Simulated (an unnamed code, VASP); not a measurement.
# H8CS2O: VASP beside the unnamed code

```
C O H S
1.0
     7.65628    0.00000    0.00000
     0.00000    7.65628    0.00000
     0.00000    0.00000    7.65628
C O H S
3 3 24 6
Direct
  0.97230 0.81933 0.53250
  0.63809 0.39831 0.82102
  0.09751 0.22563 0.92083
  0.07387 0.66772 0.49693
  0.62743 0.30030 0.97869
  0.20086 0.22917 0.76616
  0.01869 0.92045 0.44416
  0.05267 0.58324 0.58854
  0.83394 0.79440 0.50661
  0.98862 0.86424 0.66742
  0.53210 0.35302 0.73798
  0.70862 0.35145 0.06155
  0.61992 0.53733 0.84473
  0.76197 0.37671 0.75226
  0.97840 0.29810 0.89228
  0.30142 0.15421 0.78348
  0.06349 0.09198 0.96030
  0.16394 0.28978 0.03040
  0.26915 0.75620 0.75675
  0.27170 0.50912 0.81071
  0.49123 0.91748 0.17422
  0.44094 0.16339 0.15582
  0.80542 0.75694 0.96055
  0.69222 0.68677 0.17634
  0.31656 0.62540 0.42555
  0.44689 0.40521 0.42762
  0.96425 0.40090 0.24986
  0.98426 0.15101 0.30252
  0.67484 0.05995 0.67525
  0.55814 0.83546 0.65673
  0.25535 0.65913 0.90206
  0.38380 0.02964 0.25575
  0.85767 0.69493 0.11652
  0.48611 0.57607 0.41603
  0.99738 0.30196 0.39167
  0.57842 0.95830 0.78113
```

Alike in both runs: functional r2SCAN; dispersion D3(BJ); k mesh 1 × 1 × 1; occupations fermi-dirac, width 0.02 eV; no spin polarisation.

The unnamed code relaxed the structure, and its values are those at the end. VASP's run is a single point on that final structure, the one shown.

|  | VASP | unnamed code |
| --- | --- | --- |
| version | VASP 6.6.1 | unnamed code |
| potentials or method | VASP PAW PBE potentials, release 64 (C, O, H, S) | scalar-relativistic, plane waves, PAW |
| plane-wave cutoff (eV) | 520 | 500 |
| valence electrons in the cell | 90 | 90 |

The unnamed code gave:

```
gap on the k mesh at the Fermi level (eV) : 4.88
rms of the force components (eV/Å)        : 0.060
dispersion energy (meV/atom)              : -29.9
```

Q: Estimate VASP's values.

A: gap on the k mesh at the Fermi level (eV): 4.90; rms of the force components (eV/Å): 0.063; dispersion energy (meV/atom): -29.9.

The unnamed code warned: «dispersion_damping_borrowed».

Caveats: the PAW data sets were made with another functional, which shifts forces and pressure a little (VASP). r2SCAN opens gaps a little over a GGA but as a rule still falls short of measured ones.

Time and hardware:

- unnamed code: 5.4 min of wall time on 1 thread of an Arm Neoverse V1, started by `dft run input.yaml --threads 1 --pin off --max-ram 3072MiB --backend cpu --events-out ev --progress --plain --runs-dir out`.

Each run was timed once on a shared host, so it is rough. The unnamed code's time covers its whole relaxation, of 13 steps. The unnamed code was a development build. These times show the scale of the cost.
